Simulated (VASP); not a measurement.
## As (relaxed from the simple-cubic structure, space group Pm-3m): computed properties

These are PBEsol GGA, VASP's PBE PAW potentials (set 64) (plane waves; VASP) values and carry that method's errors.

- space group = Pm-3m (221)
- cell = a = b = c = 2.6947 Å, α = β = γ = 90.00°
- volume per atom = 19.57 Å³/atom
- band gap (over mesh and band path) = none (metal, semimetal or under 0.01 eV)
- density = 6.36 g/cm³
- C11 = 68.0 GPa
- C12 = 86.5 GPa
- C44 = 20.2 GPa

```
CELL_PARAMETERS angstrom
      2.69474     0.00000     0.00000
      0.00000     2.69474     0.00000
      0.00000     0.00000     2.69474
ATOMIC_POSITIONS crystal
  As 0.00000 0.00000 0.00000
```

Finite-difference elastic constants of metals are sensitive to mesh and smearing; shear constants can be off by tens of GPa. Here C11 is below C12, so by these values the cubic cell is mechanically unstable to a tetragonal strain, though the difference is within that uncertainty.

The structure was generated: As was put into the simple-cubic type (Pm-3m), which need not be its known phase. It was relaxed first, which changed the volume by -9 %. Symmetry was kept, so distortions that lower it aren't found.
